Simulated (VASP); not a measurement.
# HfRu (Fm-3m) in VASP: notebook

HfRu is run at these levels: r2SCAN; tasks: single point.

Everything below comes from runs of VASP 6.6.1. Logs are shortened: lines on timing, memory, paths and dates and some standing lists are left out, and cuts for length are marked.

**1. The cell of the first run**

The structure is cubic, space group Fm-3m (No. 225). Conventional cell: a = 4.899 Å, b = 4.899 Å, c = 4.899 Å, α = 90.00°, β = 90.00°, γ = 90.00°. Within 3.2 Å of Hf (site symmetry m-3m) lie 6 Ru at 2.45 Å. Within 3.2 Å of Ru (site symmetry m-3m) lie 6 Hf at 2.45 Å.

**2. Single point, r2SCAN**

File POSCAR:

```
HfRu
1.0
    0.0000000000      2.4493964671      2.4493964671
    2.4493964671      0.0000000000      2.4493964671
    2.4493964671      2.4493964671      0.0000000000
Hf Ru
1 1
Direct
    0.0000000000      0.0000000000      0.0000000000
    0.5000000000      0.5000000000      0.5000000000
```

File INCAR.step1:

```
PREC     = Accurate       # precision mode
ENCUT    = 520            # plane-wave cutoff, eV
ISMEAR   = 1              # smearing method
SIGMA    = 0.05           # smearing width, eV
LREAL    = False          # projectors in reciprocal space
LASPH    = True           # aspherical terms in the spheres
NELM     = 80             # most SCF steps
NBANDS   = 19             # bands
GGA      = PE             # functional
ALGO     = Normal         # electronic algorithm
EDIFF    = 1E-4           # SCF threshold, eV
LWAVE    = True           # write WAVECAR
LCHARG   = False          # write CHGCAR
```

File INCAR.step2:

```
PREC     = Accurate       # precision mode
ENCUT    = 520            # plane-wave cutoff, eV
EDIFF    = 1E-6           # SCF threshold, eV
ISMEAR   = 1              # smearing method
SIGMA    = 0.05           # smearing width, eV
LREAL    = False          # projectors in reciprocal space
LASPH    = True           # aspherical terms in the spheres
NELM     = 80             # most SCF steps
ALGO     = Normal         # electronic algorithm
ISIF     = 2              # what is computed and relaxed
LWAVE    = False          # write WAVECAR
LCHARG   = False          # write CHGCAR
METAGGA  = R2SCAN         # meta-GGA
LMIXTAU  = True         
NBANDS   = 19             # bands
ISTART   = 1
```

File KPOINTS:

```
Automatic mesh
0
Gamma
  7 7 7
```

Potentials or basis: VASP PAW PBE potentials, release 64 (Hf_pv, Ru_pv).

On the command line:

```sh
$ cat potpaw_PBE.64/Hf_pv/POTCAR potpaw_PBE.64/Ru_pv/POTCAR > POTCAR
$ cp INCAR.step1 INCAR
$ mpirun -np 1 vasp_std > vasp.out
$ cp INCAR.step2 INCAR
$ mpirun -np 1 vasp_std > vasp.out
```

OUTCAR:

```text
PREC = Accurate
   ENCUT = 520
   EDIFF = 1E-6
   ISMEAR = 1
   LREAL = False
   LASPH = True
   NELM = 80
   ISIF = 2
   METAGGA = R2SCAN
   ISTART = 1

 ion  position               nearest neighbor table
   1  0.000  0.000  0.000-   2 2.45   2 2.45   2 2.45   2 2.45   2 2.45   2 2.45
   2  0.500  0.500  0.500-   1 2.45   1 2.45   1 2.45   1 2.45   1 2.45   1 2.45

  LATTYP: Found a face centered cubic cell.
 ALAT       =     4.8987929342

  Lattice vectors:

 A1 = (   0.0000000000,   2.4493964671,   2.4493964671)
 A2 = (   2.4493964671,   0.0000000000,   2.4493964671)
 A3 = (   2.4493964671,   2.4493964671,   0.0000000000)

Analysis of symmetry for initial positions (statically):
=====================================================================
 Subroutine PRICEL returns:
 Original cell was already a primitive cell.

 Routine SETGRP: Setting up the symmetry group for a
 face centered cubic supercell.

 Subroutine GETGRP returns: Found 48 space group operations
 (whereof 48 operations were pure point group operations)
 out of a pool of 48 trial point group operations.

The static configuration has the point symmetry O_h .

Analysis of symmetry for dynamics (positions and initial velocities):
=====================================================================
 Subroutine PRICEL returns:
 Original cell was already a primitive cell.

 Routine SETGRP: Setting up the symmetry group for a
 face centered cubic supercell.

 Subroutine GETGRP returns: Found 48 space group operations
 (whereof 48 operations were pure point group operations)
 out of a pool of 48 trial point group operations.

The dynamic configuration has the point symmetry O_h .

 Subroutine INISYM returns: Found 48 space group operations
 (whereof 48 operations are pure point group operations),
 and found     1 'primitive' translations

----------------------------------------------------------------------------------------

                                     Primitive cell

  volume of cell :      29.3905

  direct lattice vectors                    reciprocal lattice vectors
     0.000000000  2.449396467  2.449396467    -0.204131919  0.204131919  0.204131919
     2.449396467  0.000000000  2.449396467     0.204131919 -0.204131919  0.204131919
     2.449396467  2.449396467  0.000000000     0.204131919  0.204131919 -0.204131919

  length of vectors
     3.463969703  3.463969703  3.463969703     0.353566854  0.353566854  0.353566854

  position of ions in fractional coordinates (direct lattice)
[... 72 lines left out ...]
   ENCUT  =  520.0 eV  38.22 Ry    6.18 a.u.   6.44  6.44  6.44*2*pi/ulx,y,z
   NELM   =     80;   NELMIN=  2; NELMDL=  0     # of ELM steps
   EDIFF  = 0.1E-05   stopping-criterion for ELM
   LREAL  =      F    real-space projection
   EDIFFG = 0.1E-04   stopping-criterion for IOM
   NSW    =      0    number of steps for IOM
   IBRION =     -1    ionic relax: 0-MD 1-quasi-New 2-CG
   NFREE  =      0    steps in history (QN), initial steepest desc. (CG)
   ISIF   =      2    stress and relaxation
   ISYM   =      2    0-nonsym 1-usesym 2-fastsym
   POTIM  = 0.5000    time-step for ionic-motion
   TEBEG  =    0.0;   TEEND  =   0.0 temperature during run
   PSTRESS=    0.0 pullay stress
   NELECT =      24.0000    total number of electrons
   NUPDOWN=      -1.0000    fix difference up-down
   EMIN   =  10.00;   EMAX   =-10.00  energy-range for DOS
   EFERMI =   0.00;   METHOD = LEGACY
   ISMEAR =     1;   SIGMA  =   0.05  broadening in eV -4-tet -1-fermi 0-gaus
   EFERMI_NEDOS =   21; number of points for ismear=-14 and -15
   IALGO  =     38    algorithm
   IMIX   =      4    mixing-type and parameters
     AMIX     =   0.40;   BMIX     =  1.00
     AMIX_MAG =   1.60;   BMIX_MAG =  1.00
  volume/ion in A,a.u.               =      14.70        99.17
  Fermi-wavevector in a.u.,A,eV,Ry     =   1.530181  2.891623 31.857417  2.341454
  Thomas-Fermi vector in A             =   2.637699
   LORBIT       =      0    0 simple, 1 ext, 2 COOP (PROOUT), +10 PAW based schemes
   METAGGA = R2SCAN    functional components
   LHFCALC =     F    Hartree Fock is set to
   AEXX    =    0.0000 exact exchange contribution
   IVDW    =     0    specifies the selected vdW correction
   LEPSILON=     F    determine dielectric tensor
   LRPA    =     F    only Hartree local field effects (RPA)
 non-spin polarized calculation
 Methfessel and Paxton  Order N= 1 SIGMA  =   0.05
  energy-cutoff  :      520.00
  volume of cell :       29.39
 maximum number of plane-waves:       805
 NGX is ok and might be reduce to    28
   NGX = 13   NGY = 13   NGZ = 13

 number of electron      23.9999999 magnetization

 Free energy of the ion-electron system (eV)
  ---------------------------------------------------
  ext. energy  EPLUGINS =         0.00000000
  ---------------------------------------------------
  free energy    TOTEN  =       -69.47768806 eV

  energy without entropy =      -69.47818341  energy(sigma->0) =      -69.47785318

 E-fermi :   9.4306     XC(G=0): -14.4302

 val. band max:        9.3897686288   @ k =  -0.4286   0.2857   0.1429
 cond. band min:       9.8601889013   @ k =   0.4286   0.2857   0.0000
 fundamental gap:      0.4704202726
 Fermi energy:         9.4306222775

 k-point     1 :       0.0000    0.0000    0.0000
  band No.  band energies     occupation
      1     -33.7044      2.00000
      2     -33.7044      2.00000
      3     -33.7044      2.00000
      4     -21.3311      2.00000
      5     -21.3311      2.00000
      6     -21.3311      2.00000
[... 417 lines left out ...]
      6     -21.4830      2.00000
[... 11 lines left out ...]
     18      17.2535      0.00000
     19      20.8627      0.00000

------------------------ aborting loop because EDIFF is reached ----------------------------------------

  FORCE on cell =-STRESS in cart. coord.  units (eV):
  Direction    XX          YY          ZZ          XY          YZ          ZX
  --------------------------------------------------------------------------------------
  -------------------------------------------------------------------------------------
  Total       10.7943151     10.7943151     10.7943151     -0.0000000     -0.0000000      0.0000000
  in kB      588.4348934    588.4348934    588.4348934     -0.0000000     -0.0000000      0.0000000
  external PRESSURE =     588.4348934 kB  Pullay stress =       0.0000000 kB

 VOLUME and BASIS-vectors are now :
 -----------------------------------------------------------------------------
  energy-cutoff  :      520.00
  volume of cell :       29.39
      direct lattice vectors                 reciprocal lattice vectors
     0.000000000  2.449396467  2.449396467    -0.204131919  0.204131919  0.204131919
     2.449396467  0.000000000  2.449396467     0.204131919 -0.204131919  0.204131919
     2.449396467  2.449396467  0.000000000     0.204131919  0.204131919 -0.204131919

 POSITION                                       TOTAL-FORCE (eV/Angst)
 -----------------------------------------------------------------------------------
      0.00000      0.00000      0.00000         0.000000     -0.000000     -0.000000
      2.44940      2.44940      2.44940         0.000000      0.000000      0.000000
 -----------------------------------------------------------------------------------
    total drift:                                0.000000      0.000000      0.000000

  FREE ENERGIE OF THE ION-ELECTRON SYSTEM (eV)
  ---------------------------------------------------
  free  energy   TOTEN  =       -69.4776880616 eV

  energy  without entropy=      -69.4781834061  energy(sigma->0) =      -69.47785318
```

OUTCAR.step1:

```text
PREC = Accurate
   ENCUT = 520
   ISMEAR = 1
   LREAL = False
   LASPH = True
[... 655 lines left out ...]
      0.00000      0.00000      0.00000         0.000000     -0.000000     -0.000000
      2.44940      2.44940      2.44940        -0.000000      0.000000      0.000000
 -----------------------------------------------------------------------------------
    total drift:                                0.000000      0.000000      0.000000

  FREE ENERGIE OF THE ION-ELECTRON SYSTEM (eV)
  ---------------------------------------------------
  free  energy   TOTEN  =       -17.8015173778 eV

  energy  without entropy=      -17.8019235351  energy(sigma->0) =      -17.80165276
```

OSZICAR.step1:

```text
N       E                     dE             d eps       ncg     rms          rms(c)
DAV:   1     0.179236431162E+03    0.17924E+03   -0.14529E+04   760   0.133E+03
DAV:   2    -0.137321766877E+02   -0.19297E+03   -0.18824E+03   832   0.373E+02
DAV:   3    -0.181995255026E+02   -0.44673E+01   -0.44403E+01   868   0.531E+01
DAV:   4    -0.182354913256E+02   -0.35966E-01   -0.35945E-01   889   0.475E+00
DAV:   5    -0.182362246723E+02   -0.73335E-03   -0.73286E-03   889   0.553E-01    0.621E+01
DAV:   6    -0.179128999846E+02    0.32332E+00   -0.80348E-01   808   0.474E+00    0.395E+01
DAV:   7    -0.179911972161E+02   -0.78297E-01   -0.21142E+00   838   0.110E+01    0.541E+00
DAV:   8    -0.178039857740E+02    0.18721E+00   -0.99177E-01   798   0.660E+00    0.135E+00
DAV:   9    -0.178014812067E+02    0.25046E-02   -0.13757E-02   871   0.948E-01    0.880E-01
DAV:  10    -0.178015854123E+02   -0.10421E-03   -0.10812E-03   866   0.227E-01    0.269E-01
DAV:  11    -0.178015173778E+02    0.68035E-04   -0.21331E-04   759   0.103E-01
   1 F= -.17801517E+02 E0= -.17801653E+02  d E =0.406157E-03
```

It took 34 s on 1 thread of Intel Xeon Platinum 8559C (Emerald Rapids), shared host; peak memory 0.17 GiB.

Results:

* Free energy: -69.4777 eV
* Pressure: 58.8 GPa
* Band gap on the k mesh: 0.47 eV (least direct gap 0.71 eV)

Caveat: the cell is squeezed below the rest volume of this level; the PAW data sets were made with another functional, which shifts forces and pressure a little; spin-orbit coupling is left out, which moves the levels of the heavy elements. A k mesh can miss the band edges.

**3. Single point, r2SCAN**

This run uses another cell than the first one, of 15.55 Å³/atom.

File POSCAR:

```
HfRu
1.0
    0.0000000000      2.4961367506      2.4961367506
    2.4961367506      0.0000000000      2.4961367506
    2.4961367506      2.4961367506      0.0000000000
Hf Ru
1 1
Direct
    0.0000000000      0.0000000000      0.0000000000
    0.5000000000      0.5000000000      0.5000000000
```

File INCAR.step1:

```
PREC = Accurate
ENCUT = 520
ISMEAR = 1
SIGMA = 0.05
LREAL = F
LASPH = T
NELM = 80
NBANDS = 19
GGA = PE
ALGO = Normal
EDIFF = 1E-4
LWAVE = T
LCHARG = F
```

File INCAR.step2:

```
PREC = Accurate
ENCUT = 520
EDIFF = 1E-6
ISMEAR = 1
SIGMA = 0.05
LREAL = F
LASPH = T
NELM = 80
ALGO = Normal
ISIF = 2
LWAVE = F
LCHARG = T
METAGGA = R2SCAN
LMIXTAU = T
LELF = T
LVHAR = T
NBANDS = 19
ISTART = 1
```

KPOINTS is that of step 2.

Potentials or basis: VASP PAW PBE potentials, release 64 (Hf_pv, Ru_pv).

On the command line:

```sh
$ cat potpaw_PBE.64/Hf_pv/POTCAR potpaw_PBE.64/Ru_pv/POTCAR > POTCAR
$ cp INCAR.step1 INCAR
$ mpirun -np 1 vasp_std > vasp.out
$ cp INCAR.step2 INCAR
$ mpirun -np 1 vasp_std > vasp.out
```

It took 37 s on 1 thread of Intel Xeon Platinum 8559C (Emerald Rapids), shared host; peak memory 0.16 GiB.

It converged, with:

```
Free energy            : -69.9965 eV
Pressure               : 38.9 GPa
Band gap on the k mesh : 0.50 eV (least direct gap 0.74 eV)
```

Levels at points of the mesh, in eV from the valence-band top:
| k point | band 8 | band 9 | band 10 | band 11 | band 12 | band 13 | band 14 | band 15 | band 16 | band 17 |
| --- | --- | --- | --- | --- | --- | --- | --- | --- | --- | --- |
| (0.00, 0.00, 0.00) | -4.21 | -4.21 | -3.86 | -3.86 | -3.86 | 6.59 | 6.59 | 6.59 | 8.62 | 9.90 |

Caveat: the cell is squeezed below the rest volume of this level; the PAW data sets were made with another functional, which shifts forces and pressure a little; spin-orbit coupling is left out, which moves the levels of the heavy elements. A k mesh can miss the band edges.

**4. Single point, r2SCAN**

This run uses another cell than the first one, of 16.72 Å³/atom.

File POSCAR:

```
HfRu
1.0
    0.0000000000      2.5568925288      2.5568925288
    2.5568925288      0.0000000000      2.5568925288
    2.5568925288      2.5568925288      0.0000000000
Hf Ru
1 1
Direct
    0.0000000000      0.0000000000      0.0000000000
    0.5000000000      0.5000000000      0.5000000000
```

File INCAR.step1:

```
SYSTEM = HfRu
  ALGO = Normal
  EDIFF = 1E-4
  ENCUT = 520
  GGA = PE
  ISMEAR = 1
  LASPH = .TRUE.
  LCHARG = .FALSE.
  LREAL = .FALSE.
  LWAVE = .TRUE.
  NBANDS = 19
  NELM = 100
  PREC = Accurate
  SIGMA = 0.05
```

File INCAR.step2:

```
SYSTEM = HfRu
  ALGO = Normal
  EDIFF = 1E-7
  ENCUT = 520
  ISIF = 2
  ISMEAR = 1
  ISTART = 1
  LASPH = .TRUE.
  LCHARG = .FALSE.
  LMIXTAU = .TRUE.
  LREAL = .FALSE.
  LWAVE = .FALSE.
  METAGGA = R2SCAN
  NBANDS = 19
  NELM = 100
  PREC = Accurate
  SIGMA = 0.05
```

File KPOINTS:

```
k-points
0
G
  7 7 7
  0 0 0
```

Potentials or basis: VASP PAW PBE potentials, release 64 (Hf_pv, Ru_pv).

On the command line:

```sh
$ cat potpaw_PBE.64/Hf_pv/POTCAR potpaw_PBE.64/Ru_pv/POTCAR > POTCAR
$ cp INCAR.step1 INCAR
$ mpirun -np 1 vasp_std > vasp.out
$ cp INCAR.step2 INCAR
$ mpirun -np 1 vasp_std > vasp.out
```

OUTCAR:

```text
SYSTEM = HfRu
   EDIFF = 1E-7
   ENCUT = 520
   ISIF = 2
   ISMEAR = 1
   ISTART = 1
   LASPH = .TRUE.
   LREAL = .FALSE.
   METAGGA = R2SCAN
   NELM = 100
   PREC = Accurate

 ion  position               nearest neighbor table
   1  0.000  0.000  0.000-   2 2.56   2 2.56   2 2.56   2 2.56   2 2.56   2 2.56
   2  0.500  0.500  0.500-   1 2.56   1 2.56   1 2.56   1 2.56   1 2.56   1 2.56

  LATTYP: Found a face centered cubic cell.
 ALAT       =     5.1137850576

  Lattice vectors:

 A1 = (   0.0000000000,   2.5568925288,   2.5568925288)
 A2 = (   2.5568925288,   0.0000000000,   2.5568925288)
 A3 = (   2.5568925288,   2.5568925288,   0.0000000000)

Analysis of symmetry for initial positions (statically):
=====================================================================
 Subroutine PRICEL returns:
 Original cell was already a primitive cell.

 Routine SETGRP: Setting up the symmetry group for a
 face centered cubic supercell.

 Subroutine GETGRP returns: Found 48 space group operations
 (whereof 48 operations were pure point group operations)
 out of a pool of 48 trial point group operations.

[... 153 lines left out ...]
  free energy    TOTEN  =       -70.40874085 eV

  energy without entropy =      -70.40992796  energy(sigma->0) =      -70.40913656

 E-fermi :   7.7510     XC(G=0): -13.6334

 val. band max:        7.7185122626   @ k =  -0.2857   0.2857   0.0000
 cond. band min:       8.2325799886   @ k =   0.4286   0.2857   0.0000
 fundamental gap:      0.5140677260
 Fermi energy:         7.7509708698

 k-point     1 :       0.0000    0.0000    0.0000
  band No.  band energies     occupation
      1     -35.0193      2.00000
      2     -35.0193      2.00000
      3     -35.0193      2.00000
      4     -23.1527      2.00000
      5     -23.1527      2.00000
      6     -23.1527      2.00000
[... 417 lines left out ...]
      6     -23.2525      2.00000
[... 11 lines left out ...]
     18      14.7927      0.00000
     19      18.5543      0.00000

------------------------ aborting loop because EDIFF is reached ----------------------------------------

  FORCE on cell =-STRESS in cart. coord.  units (eV):
  Direction    XX          YY          ZZ          XY          YZ          ZX
  --------------------------------------------------------------------------------------
  -------------------------------------------------------------------------------------
  Total        3.9461827      3.9461827      3.9461827     -0.0000000      0.0000000      0.0000000
  in kB      189.1125514    189.1125514    189.1125514     -0.0000000      0.0000000      0.0000000
  external PRESSURE =     189.1125514 kB  Pullay stress =       0.0000000 kB

 VOLUME and BASIS-vectors are now :
 -----------------------------------------------------------------------------
  energy-cutoff  :      520.00
  volume of cell :       33.43
      direct lattice vectors                 reciprocal lattice vectors
     0.000000000  2.556892529  2.556892529    -0.195549869  0.195549869  0.195549869
     2.556892529  0.000000000  2.556892529     0.195549869 -0.195549869  0.195549869
     2.556892529  2.556892529  0.000000000     0.195549869  0.195549869 -0.195549869

 POSITION                                       TOTAL-FORCE (eV/Angst)
 -----------------------------------------------------------------------------------
      0.00000      0.00000      0.00000         0.000000     -0.000000      0.000000
      2.55689      2.55689      2.55689        -0.000000      0.000000      0.000000
 -----------------------------------------------------------------------------------
    total drift:                                0.000000      0.000000      0.000000

  FREE ENERGIE OF THE ION-ELECTRON SYSTEM (eV)
  ---------------------------------------------------
  free  energy   TOTEN  =       -70.4087408545 eV

  energy  without entropy=      -70.4099279569  energy(sigma->0) =      -70.40913656
```

Run time: 40 s. Hardware: 1 thread of Intel Xeon Platinum 8559C (Emerald Rapids), shared host; peak memory 0.17 GiB.

Results:

| Property | Result |
| --- | --- |
| Free energy | -70.4087 eV |
| Pressure | 18.9 GPa |
| Band gap on the k mesh | 0.51 eV (least direct gap 0.66 eV) |

Caveat: the cell is squeezed below the rest volume of this level; the PAW data sets were made with another functional, which shifts forces and pressure a little; spin-orbit coupling is left out, which moves the levels of the heavy elements.

(Continued in part 2 of 2.)
